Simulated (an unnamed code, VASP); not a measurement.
# Cross-check of TiZn (TiZn in the Bh ordering) between VASP and the unnamed code

Wanted: the spread between two codes on one cell, functional and k mesh. The cell is generated by rule, not measured, and may not be a known phase. The cell is taken from a series of runs on this material, whose earlier steps may have relaxed, scaled, displaced or heated it; both programs get it as it stands.

Calculated with the unnamed code; plane waves, with VASP 6.6.1 beside it; LDA.

The structure was built from a prototype and need not be the compound's stable phase.

## (1) Set-up

The structure is hexagonal, space group P-6m2 (No. 187). The conventional cell has a = 2.661 Å, b = 2.661 Å, c = 4.687 Å, α = 90.00°, β = 90.00°, γ = 120.00°. Nearest to Ti lie 6 Ti at 2.66 Å and 6 Zn at 2.80 Å. Nearest to Zn lie 6 Zn at 2.66 Å and 6 Ti at 2.80 Å. Farther neighbours are not listed.

## (2) VASP: relaxation of cell and atoms, LDA, pair 1

The relaxed volume is the usual yardstick between codes: in a stiff, nearly cubic crystal its relative difference is about their pressure difference at one cell divided by the bulk modulus.

Lines of VASP's logs that name or quote its potential files are left out.

INCAR reads:

```
SYSTEM = TiZn
PREC = Accurate
ENCUT = 500
EDIFF = 1E-07
NELM = 120
ISMEAR = 0
SIGMA = 0.1
LREAL = .FALSE.
ALGO = Normal
GGA = CA
NBANDS = 18
LASPH = .TRUE.
LORBIT = 11
LWAVE = .FALSE.
LCHARG = .FALSE.
ISIF = 3
IBRION = 2
NSW = 80
EDIFFG = -0.005
GGA_COMPAT = .FALSE.
NELMIN = 4
```

POSCAR reads:

```
TiZn
1.0
    2.6608150000     -0.0000030000      0.0000000000
   -1.3304050000      2.3043350000      0.0000000000
    0.0000000000      0.0000000000      4.6867750000
Ti Zn
1 1
Direct
    0.3333333863      0.6666665220      0.2500000533
    0.6666666137      0.3333334780      0.7499999467
```

KPOINTS reads:

```
Automatic mesh
0
Gamma
12 12 6
0 0 0
```

PAW data sets: Ti_sv and Zn (LDA family, release 64).

Run with:

```sh
> mpirun -np 1 vasp_std
```

Numbers of over 12 decimals in the logs are rounded to 6 here.

The log of the run:

```text
[banner, memory and clock lines left out]
running    1 mpi-ranks, on    1 nodes
 distrk:  each k-point on    1 cores,    1 groups
 distr:  one band on    1 cores,    1 groups

 POSCAR found type information on POSCAR TiZn
 POSCAR found :  2 types and       2 ions
 LDA part: xc-table for (Slater(with rela. corr.)+CA(PZ))
 , standard interpolation
 POSCAR, INCAR and KPOINTS ok, starting setup
 FFT: planning ... GRIDC
 FFT: planning ... GRID_SOFT
 FFT: planning ... GRID
 WAVECAR not read
 entering main loop
       N       E                     dE             d eps       ncg     rms          rms(c)
DAV:   1     0.172463273235E+03    0.17246E+03   -0.12653E+04  2784   0.189E+03
DAV:   2     0.423123780879E+01   -0.16823E+03   -0.16527E+03  2762   0.382E+02
DAV:   3    -0.110279607295E+02   -0.15259E+02   -0.14991E+02  4704   0.103E+02
DAV:   4    -0.114902222560E+02   -0.46226E+00   -0.45978E+00  3132   0.149E+01
DAV:   5    -0.115015345375E+02   -0.11312E-01   -0.11307E-01  3324   0.206E+00    0.974E+00
DAV:   6    -0.106182238684E+02    0.88331E+00   -0.32306E+00  3082   0.316E+01    0.407E+00
DAV:   7    -0.105596444673E+02    0.58579E-01   -0.34471E-01  3346   0.791E+00    0.160E+00
DAV:   8    -0.105533879021E+02    0.62566E-02   -0.81993E-02  3498   0.315E+00    0.864E-01
DAV:   9    -0.105518027349E+02    0.15852E-02   -0.19398E-02  3816   0.175E+00    0.327E-01
DAV:  10    -0.105521565427E+02   -0.35381E-03   -0.30890E-03  3108   0.685E-01    0.437E-02
DAV:  11    -0.105521850200E+02   -0.28477E-04   -0.16236E-04  3510   0.118E-01    0.257E-02
DAV:  12    -0.105521891385E+02   -0.41185E-05   -0.38392E-05  3190   0.577E-02    0.877E-03
DAV:  13    -0.105521884205E+02    0.71804E-06   -0.19937E-06  3090   0.158E-02    0.177E-03
DAV:  14    -0.105521883099E+02    0.11054E-06   -0.97459E-08  2126   0.297E-03    0.500E-04
DAV:  15    -0.105521883429E+02   -0.33000E-07   -0.13356E-08  1492   0.118E-03
   1 F= -.10552188E+02 E0= -.10549443E+02  d E =-.105522E+02
[...]
2 F= -.10552553E+02 E0= -.10549802E+02  d E =-.364517E-03
[...]
3 F= -.10552558E+02 E0= -.10549807E+02  d E =-.369930E-03
 curvature:  -0.45 expect dE=-0.646E-04 dE for cont linesearch -0.800E-07
 trial: gam= 0.18705 g(F)=  0.285E-40 g(S)=  0.144E-03 ort =-0.122E-04 (trialstep = 0.979E+00)
 search vector abs. value=  0.169E-03
 bond charge predicted
       N       E                     dE             d eps       ncg     rms          rms(c)
DAV:   1    -0.105542099494E+02   -0.16517E-02   -0.35210E-02  3370   0.267E+00    0.304E-01
DAV:   2    -0.105528901115E+02    0.13198E-02   -0.48153E-03  2996   0.114E+00    0.118E-01
DAV:   3    -0.105526569500E+02    0.23316E-03   -0.59720E-04  4044   0.243E-01    0.470E-02
DAV:   4    -0.105526310185E+02    0.25931E-04   -0.11065E-04  3724   0.101E-01    0.252E-02
DAV:   5    -0.105526300105E+02    0.10080E-05   -0.33026E-05  4180   0.595E-02    0.183E-02
DAV:   6    -0.105526318635E+02   -0.18530E-05   -0.11189E-05  3410   0.366E-02    0.331E-03
DAV:   7    -0.105526320204E+02   -0.15686E-06   -0.15847E-06  3142   0.948E-03    0.701E-04
DAV:   8    -0.105526320576E+02   -0.37200E-07   -0.42703E-08  1668   0.191E-03
   4 F= -.10552632E+02 E0= -.10549933E+02  d E =-.737849E-04
 trial-energy change:   -0.000074  1 .order   -0.000078   -0.000139   -0.000017
 step:   1.1516(harm=  1.1114)  dis= 0.00000  next Energy=   -10.552634 (dE=-0.752E-04)
 reached required accuracy - stopping structural energy minimisation
```

Parts of OUTCAR (step 2):

```text
ion  position               nearest neighbor table
   1  0.333  0.667  0.250-   2 2.80   2 2.80   2 2.80   2 2.80   2 2.80   2 2.80
   2  0.667  0.333  0.750-   1 2.80   1 2.80   1 2.80   1 2.80   1 2.80   1 2.80

  LATTYP: Found a hexagonal cell.
 ALAT       =     2.6608150000
 C/A-ratio  =     1.7614058099

 Subroutine GETGRP returns: Found 12 space group operations
 (whereof  6 operations were pure point group operations)

The static configuration has the point symmetry C_3v.
 The point group associated with its full space group is D_3h.

 Found     76 irreducible k-points:

   k-points           NKPTS =     76   k-points in BZ     NKDIM =     76   number of bands    NBANDS=     18

   dimension x,y,z NGX =    20 NGY =   20 NGZ =   36
   dimension x,y,z NGXF=    40 NGYF=   40 NGZF=   72

   ENCUT  =  500.0 eV  36.75 Ry    6.06 a.u.   4.85  4.85  8.55*2*pi/ulx,y,z

   NELECT =      24.0000    total number of electrons

 k-points in reciprocal lattice and weights: Automatic mesh
   0.00000000  0.00000000  0.00000000       0.001
   0.08333333  0.00000000  0.00000000       0.007
   0.16666667  0.00000000  0.00000000       0.007
   0.25000000  0.00000000  0.00000000       0.007
   0.33333333  0.00000000  0.00000000       0.007
   0.41666667  0.00000000  0.00000000       0.007
   0.50000000  0.00000000  0.00000000       0.003
   0.08333333  0.08333333  0.00000000       0.007
   0.16666667  0.08333333  0.00000000       0.014
[...]
0.33333333  0.25000000  0.50000000       0.014
   0.33333333  0.33333333  0.50000000       0.002

 average (electrostatic) potential at core
       1 -73.6317       2 -34.1102

 E-fermi :   6.4564

 k-point     1 :       0.0000    0.0000    0.0000
  band No.  band energies     occupation
    ...
      8      -0.9567      2.00000
      9      -0.4702      2.00000
     10      -0.4702      2.00000
     11       4.1040      2.00000
     12       4.8890      2.00000
     13       7.8062      0.00000
     14       7.8062      0.00000
     15       9.9222      0.00000
     16       9.9222      0.00000
     17      11.2655      0.00000
    ...

 k-point     2 :       0.0833    0.0000    0.0000
  band No.  band energies     occupation
    ...
      8      -0.9087      2.00000
      9      -0.5335      2.00000
     10      -0.4802      2.00000
     11       4.3309      2.00000
     12       4.9417      2.00000
     13       7.6126      0.00000
     14       7.9949      0.00000
     15       9.8705      0.00000
     16       9.9713      0.00000
     17      11.3088      0.00000
    ...

 k-point     3 :       0.1667    0.0000    0.0000
  band No.  band energies     occupation
    ...
      8      -0.7755      2.00000
      9      -0.6946      2.00000
     10      -0.5073      2.00000
     11       4.9208      2.00000
     12       5.0403      2.00000
     13       7.1941      0.00000
     14       8.5350      0.00000
     15       9.7321      0.00000
     16      10.1883      0.00000
     17      11.4395      0.00000
    ...

  Total       -0.0076586     -0.0076586     -0.0035020      0.0000000     -0.0000000      0.0000000
  in kB       -0.4259430     -0.4259430     -0.1947701      0.0000000     -0.0000000      0.0000000
  external PRESSURE =      -0.3488854 kB  Pullay stress =       0.0000000 kB

  energy-cutoff  :      500.00
  volume of cell :       28.81
      direct lattice vectors                 reciprocal lattice vectors
     2.657685593 -0.000002996  0.000000000     0.376267476  0.217237568 -0.000000000
    -1.328840299  2.301624852  0.000000000     0.000000490  0.434475953 -0.000000000
     0.000000000  0.000000000  4.709428412    -0.000000000 -0.000000000  0.212339994

 POSITION                                       TOTAL-FORCE (eV/Angst)
 -----------------------------------------------------------------------------------
      0.00000      1.53442      1.17736        -0.000000      0.000000      0.000000
      1.32884      0.76721      3.53207         0.000000     -0.000000      0.000000
 -----------------------------------------------------------------------------------
    total drift:                               -0.000494      0.000523      0.000077

  FREE ENERGIE OF THE ION-ELECTRON SYSTEM (eV)
  ---------------------------------------------------
  free  energy   TOTEN  =       -10.5526320576 eV

  energy  without entropy=      -10.5472345429  energy(sigma->0) =      -10.54993330

 reached required accuracy - stopping structural energy minimisation

 total charge
# of ion       s       p       d       tot
------------------------------------------
    1        2.254   6.104   2.111  10.469
    2        0.644   0.560   9.707  10.910
--------------------------------------------------
tot          2.897   6.663  11.818  21.379

[... 3 further parts left out ...]
```

CONTCAR:

```
TiZn
   1.00000000000000
     2.6576855931887864   -0.0000029963384402    0.0000000000000000
    -1.3288402994192798    2.3016248519652818    0.0000000000000000
     0.0000000000000000    0.0000000000000000    4.7094284124160701
  Ti              Zn
     1     1
Direct
     0.3333333862999979    0.6666665219999999    0.2500000532999991
     0.6666666137000021    0.3333334780000001    0.7499999467000009
```

## (3) the unnamed code: relaxation of cell and atoms, LDA, pair 1

The unnamed code runs on its default PAW (the set named soft_2) files.

The same cell, functional (in two slightly different forms), mesh and smearing now go to the unnamed code, which takes its cutoff from its data sets.

input.yaml reads:

```yaml
crystal:
  lattice:
    - [2.6608153905, -2.694e-06, 0.0]
    - [-1.3304053622, 2.30433507, 0.0]
    - [0.0, 0.0, 4.6867752685]
  atoms:
    - { symbol: Ti, position: [0.3333333333, 0.6666666667, 0.25] }
    - { symbol: Zn, position: [0.6666666667, 0.3333333333, 0.75] }
kpoints:
  mp_grid: { grid: [12, 12, 6] }
hamiltonian:
  xc: lda
scf:
  occupations: { method: gaussian, width: 0.1 }
output:
  forces: true
  stress: true
  eigenvalues: true
relax:
  adjacent_minimum: "off"
  f_tol: 0.005
  max_steps: 80
  cell: { stress_tol: 0.05 }
```

Run with:

```sh
> dft run input.yaml --threads 4 --pin off --max-ram 8192MiB --backend cpu --events-out ev --progress --plain --runs-dir out
```

The log of the run:

```text
Engine: dft, aarch64-unknown-linux-gnu
Pseudopotentials: kind: paw
Pseudopotential: Ti, paw, valence charge 12, recommended cutoff 420 eV (normal), Ti.paw
Pseudopotential: Zn, paw, valence charge 12, recommended cutoff 420 eV (normal), Zn.paw
Functional definition: SPW92
  exchange = slater_x
  correlation = pw_c
Crystal: 2 atoms, lattice volume = 28.737 Å³
Basis set: ecut = 420 eV, 549 PW (Γ)
Bands: 16, of which v1, the nominal top of the filled ones, is band 12 counted from 1 (11 counted from 0)
Symmetry: 12 space group operations
Space group: P-6m2 (ITA 187), of the structure as read, at distance tolerance 3.1e-5 Å
k-points: 76 of 864 (time reversal used)
Non-local potential: Ti, projectors of the file, l = 0: 3, l = 1: 2, l = 2: 3, l = 3: 1
Non-local potential: Zn, projectors of the file, l = 0: 2, l = 1: 2, l = 2: 3, l = 3: 1
PAW form: soft (Blöchl's): semilocal exchange-correlation on the pseudo side does not see the compensation charge
PAW frozen core: Ti, regenerated for the run's functional, and the local potential with it (the file was generated under x = pbe(κ = 0.804, μ = 0.219515), c = pbe(β = 0.066725))
PAW frozen core: Zn, regenerated for the run's functional, and the local potential with it (the file was generated under x = pbe(κ = 0.804, μ = 0.219515), c = pbe(β = 0.066725))
PAW one-centre angular grid: Ti, 590 points (default); XC on 64 Gauss nodes
PAW one-centre angular grid: Zn, 590 points (default); XC on 64 Gauss nodes
Initial density: superposition of atomic densities (neutral atoms: chi_scale 0, normalization atom), corrected by the library's trained network
Initial wavefunctions: pseudopotential atomic-orbital guess
Functional: x = slater, c = lda
SCF iter   1: F=—  HF=-5696.688661 eV  |F-HF|=—  |Δ(HF+E_count)|=         —  Δρ=5.98e-3  dr2=5.85e-3  ethr=1.77e-3  ⟨swp⟩=5.1  Hψ=5963  notcnv=0
preconditioner: auto → none  [metal: Δε(μ)=0.087 eV  Ē_g=7.918 eV  σ=0.100 eV  W_gap=0.40  n_scr=2 (ndim 8)  ℏωp=27.7 eV  f_vac=0.000  D(μ)=1.10/eV (n_scr^D=2)  sad-step TF]
SCF iter   2: F=—  HF=-5696.687603 eV  |F-HF|=—  |Δ(HF+E_count)|=   1.06e-3  Δρ=3.51e-3  dr2=2.37e-3  ethr=2.44e-5  ⟨swp⟩=2.1  Hψ=2208  notcnv=0
SCF iter   3: F=—  HF=-5696.687684 eV  |F-HF|=—  |Δ(HF+E_count)|=   8.12e-5  Δρ=2.06e-3  dr2=8.97e-4  ethr=9.89e-6  ⟨swp⟩=2.0  Hψ=1814  notcnv=0
SCF iter   4: F=—  HF=-5696.687373 eV  |F-HF|=—  |Δ(HF+E_count)|=   3.11e-4  Δρ=1.67e-4  dr2=5.62e-6  ethr=3.74e-6  ⟨swp⟩=2.0  Hψ=1709  notcnv=0
SCF iter   5: F=—  HF=-5696.687369 eV  |F-HF|=—  |Δ(HF+E_count)|=   3.84e-6  Δρ=3.56e-5  dr2=1.35e-7  ethr=2.34e-8  ⟨swp⟩=2.0  Hψ=1843  notcnv=0
SCF iter   6: F=-5696.687369 eV  HF=-5696.687369 eV  |F-HF|=3.48e-8  |Δ(HF+E_count)|=   1.39e-7  Δρ=8.71e-6  dr2=3.94e-8  ethr=4.17e-10  ⟨swp⟩=5.6  Hψ=5595  notcnv=0
SCF 1 converged in 6 iterations: F = -5696.687369 eV  dr2 = 3.94e-8
  greatest PAW one-centre occupation: 0.999 electrons in one spin orbital (limit 2), on the Ti atom at site 0 (counted from 0), in its partial waves of l = 0
relax step   1: F+E_penalty+E_count = -5696.68736877 eV  Δ(F+E_penalty+E_count) = +0.000e0 eV  max|allowed force component| = 9.252e-17 eV/Å  Δτ_max = 0.0000 Å  P = +0.043 GPa  Ω = 28.737 Å³  (6 SCF iters, dr2 threshold 1.00e-7 eV, accepted)
[...]
relax step   3: F+E_penalty+E_count = -5696.68761183 eV  Δ(F+E_penalty+E_count) = -5.863e-5 eV  max|allowed force component| = 1.388e-17 eV/Å  Δτ_max = 0.0000 Å  P = +0.049 GPa  Ω = 28.713 Å³  energy of the carried Pulay correction = +5.007e-6 eV  (6 SCF iters, dr2 threshold 1.26e-7 eV, accepted)
[...]
relax step   4: F+E_penalty+E_count = -5696.68760981 eV  Δ(F+E_penalty+E_count) = +2.015e-6 eV  max|allowed force component| = 4.626e-17 eV/Å  Δτ_max = 0.0000 Å  P = -0.000 GPa  Ω = 28.726 Å³  energy of the carried Pulay correction = +5.691e-7 eV  (6 SCF iters, dr2 threshold 8.39e-9 eV, accepted)
[...]
relax step   5: F+E_penalty+E_count = -5696.68761547 eV  Δ(F+E_penalty+E_count) = -5.658e-6 eV  max|allowed force component| = 4.626e-17 eV/Å  Δτ_max = 0.0000 Å  P = -0.000 GPa  Ω = 28.726 Å³  stress off target by 2.27e-3 GPa  SCF on the basis re-selected at this cell (its energy is not comparable with the rows above)  (8 SCF iters)
basis re-selected at this cell: Δ(F+E_penalty+E_count) = -5.658e-6 eV, ΔP = -0.000 GPa vs the last step (what re-selecting the basis moved, of the pressure what is left beyond the Pulay correction that the steps carried, after the strain that the cell walked since its last selection, with what the two solves' SCF thresholds leave and, on support functions, any second-order correction that the steps lacked; it is no m [...]
SCF converged after 8 iterations
Free energy (F): -5696.687615 eV
Harris-Foulkes:  -5696.687615 eV  (|F-HF|=9.09e-13)
Internal energy: -5696.682191 eV  (E = F + TS)
E sigma→0 (E₀):  -5696.684903 eV
Entropy (-TS):   -0.005425 eV (-2.712 meV/atom)
Fermi energy:    13.599696 eV
--- Per-component energies (eV) ---
  E_band       = -65.600366
  E_kinetic    = 409.029876
  E_local      = -2211.706657  (includes V_loc(G=0)·N_el)
  E_nonlocal   = 624.552907
  E_hartree    = 926.909873
  E_xc         = -234.959001
  E_vxc        = -178.652829  (∫ρ·V_xc dr)
  E_paw        = -2751.074962  (= ΣΔE_a)
  E_vpaw       = -562.643146  (= ΣTr[D̂ρ^β])
  E_aug_tail   = -0.000264  (compensation charges beyond the density's cutoff)
  E_ewald      = -2461.317054
  E_core_change = 1.883092  (= ΣΔE_core)
  E_smearing   = -0.005425  (= −TS)
  E_closure    = 0.000000  (closes the sum)
  Σ components = -5696.687615   (vs F -5696.687615, Δ=0.00e0)
--- Forces (eV/Å), atoms counted from 1 ---
  atom   1  Ti     0.00000000    -0.00000000     0.00000000
  atom   2  Zn     0.00000000     0.00000000     0.00000000
  max |Σ_I F_I| component: 5.55e-17 eV/Å
--- Stress (GPa, compression-positive) ---
       -0.001870      -0.000000       0.000000
        0.000000      -0.001870       0.000000
        0.000000       0.000000       0.002270
  P = ⅓ Tr σ = -0.0005 GPa (-0.005 kbar)
--- Band table (eV; the first three rows and the last of 76) ---
  k-point 0: bands = [... 8 lower, 6.7194, 6.7194, 11.2609, 12.0293, 14.9544, 14.9544, 17.0845, 17.0845]
  k-point 1: bands = [... 8 lower, 6.7193, 6.7193, 10.3626, 12.4117, 14.9617, 14.9617, 17.0788, 17.0788]
  k-point 2: bands = [... 8 lower, 6.7192, 6.7192, 9.0753, 12.6397, 14.9765, 14.9765, 17.0673, 17.0673]
  k-point 75: bands = [... 8 lower, 6.4766, 12.5488, 12.6829, 13.3922, 13.8970, 15.4734, 15.8264, 18.2302]
--- Relaxed structure (4 steps of the walk, 4 accepted, 1 SCFs on fresh bases) ---
  F+E_penalty+E_count = -5696.68761547 eV   max|allowed force component| = 4.626e-17 eV/Å   (the final SCF, on the basis selected at the relaxed cell)
  cell:  # Å, volume = 28.7258 Å³
    - [2.655917, -2.689027834574182e-6, 0.0]
    - [-1.327956, 2.300093, 0.0]
    - [0.0, 0.0, 4.702329]
  atoms:
    - { symbol: Ti, position: [0.333333, 0.666667, 0.250000] }
    - { symbol: Zn, position: [0.666667, 0.333333, 0.750000] }
```

Wall time 5.2 s (4 threads of Arm Neoverse V2, shared host); peak memory 0.38 GiB.

## (4) Differences

Known differences besides the potentials themselves: the two LDA forms differ slightly; the cutoff is 420 eV in the unnamed code and 500 eV in VASP; VASP's log shows a relativistic correction to its local exchange, the unnamed code's none; the unnamed code adds a Pulay correction to the stress that steers its cell, VASP none. Total energies have different zeros and are not compared.

Compared:

```
                                         quantity  unnamed  VASP  difference
                                      volume (Å³)   28.73  28.81     -0.28 %
edge a after relaxation, in the typed setting (Å)   2.656  2.658     -0.07 %
edge c after relaxation, in the typed setting (Å)   4.702  4.709     -0.15 %
```

## (5) the unnamed code: relaxation of cell and atoms, LDA, pair 2

The relaxed volume is the usual yardstick between codes: in a stiff, nearly cubic crystal its relative difference is about their pressure difference at one cell divided by the bulk modulus.

The cell is taken from a series of runs on this material, whose earlier steps may have relaxed, scaled, displaced or heated it; both programs get it as it stands.

input.yaml, the sections that differ from step 3:

```yaml
crystal:
  lattice:
    - [2.6559172435, -2.689e-06, 0.0]
    - [-1.327956293, 2.3000931477, 0.0]
    - [0.0, 0.0, 4.7023290985]
  atoms:
    - { symbol: Ti, position: [0.3333333333, 0.6666666667, 0.25] }
    - { symbol: Zn, position: [0.6666666667, 0.3333333333, 0.75] }
scf:
  occupations: { method: methfessel_paxton, width: 0.2 }
relax:
  adjacent_minimum: "off"
  f_tol: 0.001
  max_steps: 60
  cell: { stress_tol: 0.01 }
# kpoints, hamiltonian, output: as in step 3
```

The log of the run:

```text
[...]
Crystal: 2 atoms, lattice volume = 28.726 Å³
Basis set: ecut = 420 eV, 561 PW (Γ)
Bands: 16, of which v1, the nominal top of the filled ones, is band 12 counted from 1 (11 counted from 0)
Symmetry: 12 space group operations
[...]
k-points: 76 of 864 (time reversal used)
[...]
k-point 75: bands = [... 8 lower, 6.4816, 12.5592, 12.6917, 13.4019, 13.9054, 15.4819, 15.8356, 18.2341]
--- Relaxed structure (4 steps of the walk, 4 accepted, 1 SCFs on fresh bases) ---
[...]
cell:  # Å, volume = 28.7144 Å³
    - [2.654796, -2.687868846809294e-6, 0.0]
    - [-1.327395, 2.299122, 0.0]
    - [0.0, 0.0, 4.704429]
  atoms:
    - { symbol: Ti, position: [0.333333, 0.666667, 0.25] }
    - { symbol: Zn, position: [0.666667, 0.333333, 0.75] }
[key lines of the parts left out:]
SCF converged after 5 iterations
Free energy (F): -5696.684309 eV
Fermi energy:    13.612675 eV
P = ⅓ Tr σ = -0.0026 GPa (-0.026 kbar)
```

It took 4.8 s on 4 threads of Arm Neoverse V2, shared host; peak memory 0.38 GiB.

(Continued in part 2 of 2.)

[Lines on the potential files, build, host, timing and source positions are cut from VASP's logs without a mark.]

[Logs are printed without paths, hosts, clocks, repeated set-up lines and the standing remarks that a program may print on its own settings, such as how far it seeks lower states.]

[Hosts, paths, dates, database ids (printed as entryN), source tags and the programs' standing remarks are cut or masked in the printed files.]

[VASP runs that did not converge can be left out without a line of their own.]
